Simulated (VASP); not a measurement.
# GaS monolayer under biaxial strain, part 2 of 2

Aim: strain GaS monolayer in both directions of its plane and follow energy, thickness and gap.

VASP 6.6.1, plane waves and PAW; the level of theory is named at each step.

So far. Step 9 (Strained, atoms relaxed, biaxial strain -0.02): The run ended after 6 ionic steps, 0.014 eV below its first step, once the forces on the free atoms met EDIFFG = -0.015.

## Step 10: Strained, levels with spin-orbit coupling, biaxial strain -0.02

This step: PBE with D3(BJ), spin-orbit coupling; plane waves and PAW (Ga, S) (VASP 6.6.1).

INCAR

```
SYSTEM = GaS
PREC = Normal
ENCUT = 350
EDIFF = 1E-06
NELM = 120
ISMEAR = 0
SIGMA = 0.03
LREAL = .FALSE.
ALGO = Fast
GGA = PE
IVDW = 12
LNONCOLLINEAR = .TRUE.
MAGMOM = 0 0 0 0 0 0 0 0 0 0 0 0
NBANDS = 30
GGA_COMPAT = .FALSE.
LASPH = .TRUE.
LSORBIT = .TRUE.
LWAVE = .FALSE.
LCHARG = .FALSE.
KPAR = 4
IDIPOL = 3
LDIPOL = .TRUE.
DIPOL = 0.5 0.5 0.5
LVHAR = .TRUE.
LVACPOTAV = .TRUE.
```

POSCAR

```
GaS
1.0
    3.5310995188      0.0000000000      0.0000000000
   -1.7655497594      3.0580218866      0.0000000000
    0.0000000000      0.0000000000     22.0000000000
Ga S
2 2
Direct
    0.3333333333      0.6666666667      0.4442335931
    0.3333333333      0.6666666667      0.5557664069
    0.6666666667      0.3333333333      0.3925001663
    0.6666666667      0.3333333333      0.6074998337
```

KPOINTS

```
Automatic mesh
0
Gamma
12 12 1
0 0 0
```

KPOINTS_OPT

```
Line mode
14
Line-mode
Reciprocal
  0.00000000   0.00000000   0.00000000 GAMMA
  0.50000000   0.00000000   0.00000000 M

  0.50000000   0.00000000   0.00000000 M
  0.33333333   0.33333333   0.00000000 K

  0.33333333   0.33333333   0.00000000 K
  0.00000000   0.00000000   0.00000000 GAMMA
```

PAW data sets: Ga and S (PBE family, release 64).

Command:

```sh
$ mpirun -np 4 vasp_ncl
```

It took 2.5 min on 4 MPI ranks of Intel Xeon Platinum 8488C (Sapphire Rapids), shared host; peak memory 2.2 GiB; 9.5 min of CPU time.

## Step 11: Strained, atoms relaxed, biaxial strain -0.01

This step: PBE with D3(BJ); plane waves and PAW (Ga, S) (VASP 6.6.1).

INCAR

```
SYSTEM = GaS
PREC = Normal
ENCUT = 350
EDIFF = 1E-06
NELM = 120
ISMEAR = 0
SIGMA = 0.03
LREAL = .FALSE.
ALGO = Fast
GGA = PE
IVDW = 12
NBANDS = 15
LORBIT = 11
LWAVE = .FALSE.
LCHARG = .FALSE.
KPAR = 4
IBRION = 2
NSW = 30
ISIF = 2
EDIFFG = -0.015
POTIM = 0.4
MAXMIX = 40
IDIPOL = 3
LDIPOL = .TRUE.
DIPOL = 0.5 0.5 0.5
```

POSCAR

```
GaS
1.0
    3.5671311466      0.0000000000      0.0000000000
   -1.7835655732      3.0892261915      0.0000000000
    0.0000000000      0.0000000000     22.0000000000
Ga S
2 2
Direct
    0.3333333333      0.6666666667      0.4442858712
    0.3333333333      0.6666666667      0.5557141288
    0.6666666667      0.3333333333      0.3942470002
    0.6666666667      0.3333333333      0.6057529998
```

KPOINTS is that of step 10.

Command:

```sh
$ mpirun -np 4 vasp_std
```

The job ended after 28 s (4 MPI ranks; peak memory 0.8 GiB).

Relaxation path:

```tsv
step	energy less that of the first step (eV)	largest force (eV/Å)
1	0.0000	0.1861
2	-0.0024	0.0590
3	-0.0025	0.0605
4	-0.0029	0.0470
5	-0.0036	0.0084
```

The atoms that moved most (Å):

```tsv
atom	dx	dy	dz	length
S4	0.000	0.000	0.019	0.019
S3	0.000	0.000	-0.019	0.019
```

The relaxed structure:

```
Ga S
1.0
     3.56713    0.00000    0.00000
    -1.78357    3.08923    0.00000
     0.00000    0.00000   22.00000
Ga S
2 2
Direct
  0.33333 0.66667 0.44427
  0.33333 0.66667 0.55573
  0.66667 0.33333 0.39340
  0.66667 0.33333 0.60660
```

The run ended after 5 ionic steps, 0.004 eV below its first step, once the forces on the free atoms met EDIFFG = -0.015.

## Step 12: Strained, levels with spin-orbit coupling, biaxial strain -0.01

This step: PBE with D3(BJ), spin-orbit coupling; plane waves and PAW (Ga, S) (VASP 6.6.1).

INCAR

```
SYSTEM = GaS
PREC = Normal
ENCUT = 350
EDIFF = 1E-06
NELM = 120
ISMEAR = 0
SIGMA = 0.03
LREAL = .FALSE.
ALGO = Fast
GGA = PE
IVDW = 12
LNONCOLLINEAR = .TRUE.
MAGMOM = 0 0 0 0 0 0 0 0 0 0 0 0
NBANDS = 30
GGA_COMPAT = .FALSE.
LASPH = .TRUE.
LSORBIT = .TRUE.
LWAVE = .FALSE.
LCHARG = .FALSE.
KPAR = 4
IDIPOL = 3
LDIPOL = .TRUE.
DIPOL = 0.5 0.5 0.5
LVHAR = .TRUE.
LVACPOTAV = .TRUE.
```

POSCAR

```
GaS
1.0
    3.5671311466      0.0000000000      0.0000000000
   -1.7835655732      3.0892261915      0.0000000000
    0.0000000000      0.0000000000     22.0000000000
Ga S
2 2
Direct
    0.3333333333      0.6666666667      0.4442741679
    0.3333333333      0.6666666667      0.5557258321
    0.6666666667      0.3333333333      0.3934016767
    0.6666666667      0.3333333333      0.6065983233
```

KPOINTS is that of step 11.

KPOINTS_OPT is that of step 10.

Command:

```sh
$ mpirun -np 4 vasp_ncl
```

Elapsed: 2.1 min, on 4 MPI ranks; peak memory 2.2 GiB; 8.2 min of CPU time.

## Step 13: Strained, atoms relaxed, biaxial strain 0

This step: PBE with D3(BJ); plane waves and PAW (Ga, S) (VASP 6.6.1).

INCAR

```
SYSTEM = GaS
PREC = Normal
ENCUT = 350
EDIFF = 1E-06
NELM = 120
ISMEAR = 0
SIGMA = 0.03
LREAL = .FALSE.
ALGO = Fast
GGA = PE
IVDW = 12
NBANDS = 15
LORBIT = 11
LWAVE = .FALSE.
LCHARG = .FALSE.
KPAR = 4
IBRION = 2
NSW = 30
ISIF = 2
EDIFFG = -0.015
POTIM = 0.4
MAXMIX = 40
IDIPOL = 3
LDIPOL = .TRUE.
DIPOL = 0.5 0.5 0.5
```

POSCAR

```
GaS
1.0
    3.6031627743      0.0000000000      0.0000000000
   -1.8015813871      3.1204304965      0.0000000000
    0.0000000000      0.0000000000     22.0000000000
Ga S
2 2
Direct
    0.3333333333      0.6666666667      0.4442858712
    0.3333333333      0.6666666667      0.5557141288
    0.6666666667      0.3333333333      0.3942470002
    0.6666666667      0.3333333333      0.6057529998
```

KPOINTS is that of step 12.

Command:

```sh
$ mpirun -np 4 vasp_std
```

The job ended after 12 s (4 MPI ranks; peak memory 0.77 GiB).

The start already met the threshold, so nothing moved, which says little where the restoring forces are soft.

## Step 14: Strained, levels with spin-orbit coupling, biaxial strain 0

This step: PBE with D3(BJ), spin-orbit coupling; plane waves and PAW (Ga, S) (VASP 6.6.1).

INCAR

```
SYSTEM = GaS
PREC = Normal
ENCUT = 350
EDIFF = 1E-06
NELM = 120
ISMEAR = 0
SIGMA = 0.03
LREAL = .FALSE.
ALGO = Fast
GGA = PE
IVDW = 12
LNONCOLLINEAR = .TRUE.
MAGMOM = 0 0 0 0 0 0 0 0 0 0 0 0
NBANDS = 30
GGA_COMPAT = .FALSE.
LASPH = .TRUE.
LSORBIT = .TRUE.
LWAVE = .FALSE.
LCHARG = .FALSE.
KPAR = 4
IDIPOL = 3
LDIPOL = .TRUE.
DIPOL = 0.5 0.5 0.5
LVHAR = .TRUE.
LVACPOTAV = .TRUE.
```

POSCAR is that of step 13.

KPOINTS is that of step 13.

KPOINTS_OPT is that of step 12.

Command:

```sh
$ mpirun -np 4 vasp_ncl
```

The job ended after 2.1 min (4 MPI ranks; peak memory 2.2 GiB).

## Step 15: Strained, atoms relaxed, biaxial strain 0.01

This step: PBE with D3(BJ); plane waves and PAW (Ga, S) (VASP 6.6.1).

INCAR

```
SYSTEM = GaS
PREC = Normal
ENCUT = 350
EDIFF = 1E-06
NELM = 120
ISMEAR = 0
SIGMA = 0.03
LREAL = .FALSE.
ALGO = Fast
GGA = PE
IVDW = 12
NBANDS = 15
LORBIT = 11
LWAVE = .FALSE.
LCHARG = .FALSE.
KPAR = 4
IBRION = 2
NSW = 30
ISIF = 2
EDIFFG = -0.015
POTIM = 0.4
MAXMIX = 40
IDIPOL = 3
LDIPOL = .TRUE.
DIPOL = 0.5 0.5 0.5
```

Edit POSCAR of step 14 so:

```diff
@@ -2,4 +2,4 @@
 1.0
-    3.6031627743      0.0000000000      0.0000000000
-   -1.8015813871      3.1204304965      0.0000000000
+    3.6391944020      0.0000000000      0.0000000000
+   -1.8195972010      3.1516348015      0.0000000000
     0.0000000000      0.0000000000     22.0000000000
```

KPOINTS is that of step 14.

Command:

```sh
$ mpirun -np 4 vasp_std
```

Elapsed: 40 s, on 4 MPI ranks; peak memory 0.87 GiB.

The run ended after 5 ionic steps, 0.002 eV below its first step, once the forces on the free atoms met EDIFFG = -0.015.

## Step 16: Strained, levels with spin-orbit coupling, biaxial strain 0.01

This step: PBE with D3(BJ), spin-orbit coupling; plane waves and PAW (Ga, S) (VASP 6.6.1).

INCAR

```
SYSTEM = GaS
PREC = Normal
ENCUT = 350
EDIFF = 1E-06
NELM = 120
ISMEAR = 0
SIGMA = 0.03
LREAL = .FALSE.
ALGO = Fast
GGA = PE
IVDW = 12
LNONCOLLINEAR = .TRUE.
MAGMOM = 0 0 0 0 0 0 0 0 0 0 0 0
NBANDS = 30
GGA_COMPAT = .FALSE.
LASPH = .TRUE.
LSORBIT = .TRUE.
LWAVE = .FALSE.
LCHARG = .FALSE.
KPAR = 4
IDIPOL = 3
LDIPOL = .TRUE.
DIPOL = 0.5 0.5 0.5
LVHAR = .TRUE.
LVACPOTAV = .TRUE.
```

POSCAR

```
GaS
1.0
    3.6391944020      0.0000000000      0.0000000000
   -1.8195972010      3.1516348015      0.0000000000
    0.0000000000      0.0000000000     22.0000000000
Ga S
2 2
Direct
    0.3333333333      0.6666666667      0.4441172581
    0.3333333333      0.6666666667      0.5558827419
    0.6666666667      0.3333333333      0.3947781462
    0.6666666667      0.3333333333      0.6052218538
```

KPOINTS is that of step 15.

KPOINTS_OPT is that of step 14.

Command:

```sh
$ mpirun -np 4 vasp_ncl
```

It took 3 min on 4 MPI ranks; peak memory 2.2 GiB; 12 min of CPU time.

On-site spin-orbit energy by atom:

```tsv
atom	on-site spin-orbit energy (eV)
Ga1	-0.0046
Ga2	-0.0046
S3	-0.0019
S4	-0.0019
```

## Step 17: Strained, atoms relaxed, biaxial strain 0.02

This step: PBE with D3(BJ); plane waves and PAW (Ga, S) (VASP 6.6.1).

INCAR

```
SYSTEM = GaS
PREC = Normal
ENCUT = 350
EDIFF = 1E-06
NELM = 120
ISMEAR = 0
SIGMA = 0.03
LREAL = .FALSE.
ALGO = Fast
GGA = PE
IVDW = 12
NBANDS = 15
LORBIT = 11
LWAVE = .FALSE.
LCHARG = .FALSE.
KPAR = 4
IBRION = 2
NSW = 30
ISIF = 2
EDIFFG = -0.015
POTIM = 0.4
MAXMIX = 40
IDIPOL = 3
LDIPOL = .TRUE.
DIPOL = 0.5 0.5 0.5
```

POSCAR

```
GaS
1.0
    3.6752260298      0.0000000000      0.0000000000
   -1.8376130148      3.1828391064      0.0000000000
    0.0000000000      0.0000000000     22.0000000000
Ga S
2 2
Direct
    0.3333333333      0.6666666667      0.4442858712
    0.3333333333      0.6666666667      0.5557141288
    0.6666666667      0.3333333333      0.3942470002
    0.6666666667      0.3333333333      0.6057529998
```

KPOINTS is that of step 16.

Command:

```sh
$ mpirun -np 4 vasp_std
```

Elapsed: 54 s, on 4 MPI ranks; peak memory 0.89 GiB; 3.5 min of CPU time.

The run ended after 7 ionic steps, 0.010 eV below its first step, once the forces on the free atoms met EDIFFG = -0.015.

## Step 18: Strained, levels with spin-orbit coupling, biaxial strain 0.02

This step: PBE with D3(BJ), spin-orbit coupling; plane waves and PAW (Ga, S) (VASP 6.6.1).

INCAR

```
SYSTEM = GaS
PREC = Normal
ENCUT = 350
EDIFF = 1E-06
NELM = 120
ISMEAR = 0
SIGMA = 0.03
LREAL = .FALSE.
ALGO = Fast
GGA = PE
IVDW = 12
LNONCOLLINEAR = .TRUE.
MAGMOM = 0 0 0 0 0 0 0 0 0 0 0 0
NBANDS = 30
GGA_COMPAT = .FALSE.
LASPH = .TRUE.
LSORBIT = .TRUE.
LWAVE = .FALSE.
LCHARG = .FALSE.
KPAR = 4
IDIPOL = 3
LDIPOL = .TRUE.
DIPOL = 0.5 0.5 0.5
LVHAR = .TRUE.
LVACPOTAV = .TRUE.
```

POSCAR

```
GaS
1.0
    3.6752260298      0.0000000000      0.0000000000
   -1.8376130148      3.1828391064      0.0000000000
    0.0000000000      0.0000000000     22.0000000000
Ga S
2 2
Direct
    0.3333333333      0.6666666667      0.4441560073
    0.3333333333      0.6666666667      0.5558439927
    0.6666666667      0.3333333333      0.3956868413
    0.6666666667      0.3333333333      0.6043131587
```

KPOINTS is that of step 17.

KPOINTS_OPT is that of step 16.

Command:

```sh
$ mpirun -np 4 vasp_ncl
```

Run time: 2.7 min. Hardware: 4 MPI ranks; peak memory 2.3 GiB.

On-site spin-orbit energy by atom:

```tsv
atom	on-site spin-orbit energy (eV)
Ga1	-0.0045
Ga2	-0.0045
S3	-0.0019
S4	-0.0019
```

## Step 19: Strained, atoms relaxed, biaxial strain 0.03

This step: PBE with D3(BJ); plane waves and PAW (Ga, S) (VASP 6.6.1).

INCAR

```
SYSTEM = GaS
PREC = Normal
ENCUT = 350
EDIFF = 1E-06
NELM = 120
ISMEAR = 0
SIGMA = 0.03
LREAL = .FALSE.
ALGO = Fast
GGA = PE
IVDW = 12
NBANDS = 15
LORBIT = 11
LWAVE = .FALSE.
LCHARG = .FALSE.
KPAR = 4
IBRION = 2
NSW = 30
ISIF = 2
EDIFFG = -0.015
POTIM = 0.4
MAXMIX = 40
IDIPOL = 3
LDIPOL = .TRUE.
DIPOL = 0.5 0.5 0.5
```

POSCAR

```
GaS
1.0
    3.7112576575      0.0000000000      0.0000000000
   -1.8556288287      3.2140434114      0.0000000000
    0.0000000000      0.0000000000     22.0000000000
Ga S
2 2
Direct
    0.3333333333      0.6666666667      0.4442858712
    0.3333333333      0.6666666667      0.5557141288
    0.6666666667      0.3333333333      0.3942470002
    0.6666666667      0.3333333333      0.6057529998
```

KPOINTS is that of step 18.

Command:

```sh
$ mpirun -np 4 vasp_std
```

It took 52 s on 4 MPI ranks; peak memory 0.89 GiB.

The run ended after 7 ionic steps, 0.022 eV below its first step, once the forces on the free atoms met EDIFFG = -0.015.

## Step 20: Strained, levels with spin-orbit coupling, biaxial strain 0.03

This step: PBE with D3(BJ), spin-orbit coupling; plane waves and PAW (Ga, S) (VASP 6.6.1).

INCAR

```
SYSTEM = GaS
PREC = Normal
ENCUT = 350
EDIFF = 1E-06
NELM = 120
ISMEAR = 0
SIGMA = 0.03
LREAL = .FALSE.
ALGO = Fast
GGA = PE
IVDW = 12
LNONCOLLINEAR = .TRUE.
MAGMOM = 0 0 0 0 0 0 0 0 0 0 0 0
NBANDS = 30
GGA_COMPAT = .FALSE.
LASPH = .TRUE.
LSORBIT = .TRUE.
LWAVE = .FALSE.
LCHARG = .FALSE.
KPAR = 4
IDIPOL = 3
LDIPOL = .TRUE.
DIPOL = 0.5 0.5 0.5
LVHAR = .TRUE.
LVACPOTAV = .TRUE.
```

POSCAR

```
GaS
1.0
    3.7112576575      0.0000000000      0.0000000000
   -1.8556288287      3.2140434114      0.0000000000
    0.0000000000      0.0000000000     22.0000000000
Ga S
2 2
Direct
    0.3333333333      0.6666666667      0.4441248095
    0.3333333333      0.6666666667      0.5558751905
    0.6666666667      0.3333333333      0.3964575927
    0.6666666667      0.3333333333      0.6035424073
```

KPOINTS is that of step 19.

KPOINTS_OPT is that of step 18.

Command:

```sh
$ mpirun -np 4 vasp_ncl
```

It took 2.6 min on 4 MPI ranks; peak memory 2.3 GiB.

## Step 21: Strained, atoms relaxed, biaxial strain 0.04

This step: PBE with D3(BJ); plane waves and PAW (Ga, S) (VASP 6.6.1).

INCAR

```
SYSTEM = GaS
PREC = Normal
ENCUT = 350
EDIFF = 1E-06
NELM = 120
ISMEAR = 0
SIGMA = 0.03
LREAL = .FALSE.
ALGO = Fast
GGA = PE
IVDW = 12
NBANDS = 15
LORBIT = 11
LWAVE = .FALSE.
LCHARG = .FALSE.
KPAR = 4
IBRION = 2
NSW = 30
ISIF = 2
EDIFFG = -0.015
POTIM = 0.4
MAXMIX = 40
IDIPOL = 3
LDIPOL = .TRUE.
DIPOL = 0.5 0.5 0.5
```

POSCAR

```
GaS
1.0
    3.7472892853      0.0000000000      0.0000000000
   -1.8736446426      3.2452477164      0.0000000000
    0.0000000000      0.0000000000     22.0000000000
Ga S
2 2
Direct
    0.3333333333      0.6666666667      0.4442858712
    0.3333333333      0.6666666667      0.5557141288
    0.6666666667      0.3333333333      0.3942470002
    0.6666666667      0.3333333333      0.6057529998
```

KPOINTS is that of step 20.

Command:

```sh
$ mpirun -np 4 vasp_std
```

It took 46 s on 4 MPI ranks; peak memory 0.89 GiB; 3 min of CPU time.

The run ended after 7 ionic steps, 0.038 eV below its first step, once the forces on the free atoms met EDIFFG = -0.015.

## Step 22: Strained, levels with spin-orbit coupling, biaxial strain 0.04

This step: PBE with D3(BJ), spin-orbit coupling; plane waves and PAW (Ga, S) (VASP 6.6.1).

INCAR

```
SYSTEM = GaS
PREC = Normal
ENCUT = 350
EDIFF = 1E-06
NELM = 120
ISMEAR = 0
SIGMA = 0.03
LREAL = .FALSE.
ALGO = Fast
GGA = PE
IVDW = 12
LNONCOLLINEAR = .TRUE.
MAGMOM = 0 0 0 0 0 0 0 0 0 0 0 0
NBANDS = 30
GGA_COMPAT = .FALSE.
LASPH = .TRUE.
LSORBIT = .TRUE.
LWAVE = .FALSE.
LCHARG = .FALSE.
KPAR = 4
IDIPOL = 3
LDIPOL = .TRUE.
DIPOL = 0.5 0.5 0.5
LVHAR = .TRUE.
LVACPOTAV = .TRUE.
```

POSCAR

```
GaS
1.0
    3.7472892853      0.0000000000      0.0000000000
   -1.8736446426      3.2452477164      0.0000000000
    0.0000000000      0.0000000000     22.0000000000
Ga S
2 2
Direct
    0.3333333333      0.6666666667      0.4440853804
    0.3333333333      0.6666666667      0.5559146196
    0.6666666667      0.3333333333      0.3972666852
    0.6666666667      0.3333333333      0.6027333148
```

KPOINTS is that of step 21.

KPOINTS_OPT is that of step 20.

Command:

```sh
$ mpirun -np 4 vasp_ncl
```

The job ended after 2.3 min (4 MPI ranks; peak memory 2.3 GiB; 9.2 min of CPU time).

On-site spin-orbit energy by atom:

```tsv
atom	on-site spin-orbit energy (eV)
Ga1	-0.0044
Ga2	-0.0044
S3	-0.0020
S4	-0.0020
```

## Step 23: All strains together

This step: monolayer under biaxial strain, PBE + D3(BJ); plane waves and PAW (VASP 6.6.1).

This step runs nothing: it gathers the runs above.

This step gave:

```yaml
lattice_a: 3.603 Å
```

Gaps on mesh and path; the strain energy is without spin-orbit coupling. Strain series, by row:

```tsv
biaxial strain (%)	strain energy (J/m²)	thickness (Å)	gap with spin-orbit coupling (eV)	least direct gap (eV)	highest filled level below the vacuum (eV)
-4	0.1835	4.798	2.704	3.396	6.515
-3	0.1002	4.764	2.722	3.352	6.469
-2	0.04297	4.73	2.715	3.211	6.408
-1	0.01011	4.69	2.63	2.961	6.342
0	-6.70e-7	4.653	2.546	2.712	6.282
1	0.01093	4.63	2.366	2.472	6.232
2	0.04158	4.59	2.129	2.239	6.175
3	0.09061	4.556	1.903	2.021	6.129
4	0.1567	4.52	1.683	1.815	6.088
```

## Step 24: Outcome

| Quantity | Value |
| --- | --- |
| lattice a | 3.60 Å |

The gap with spin-orbit coupling runs from 2.70 eV at -4 % to 1.68 eV at +4 %; the largest value among the strains run is 2.72 eV, at -3 %, and the band edges may change valleys between rows. Under tension its steps for each per cent are -180, -237, -226 and -220 meV. A cubic fit of the strain energy gives a curvature of 106 N/m in E = k ε², which is C11 + C12 for this hexagonal sheet. The sheet's thickness goes from 4.80 to 4.52 Å. Gaps are read on mesh and path and are too small at this level. The small cell can't ripple under compression.

[Lines on the potential files, build, host, timing and source positions are cut from VASP's logs without a mark.]

[Logs are printed without paths, hosts, clocks, repeated set-up lines and the standing remarks that a program may print on its own settings, such as how far it seeks lower states.]

[Hosts, paths, dates, database ids (printed as entryN), source tags and the programs' standing remarks are cut or masked in the printed files.]

[Runs that stopped without an error message from VASP are left out.]

[In band tables of VASP the shares of atoms and orbitals are scaled to a sum of 1 inside the atoms' spheres.]
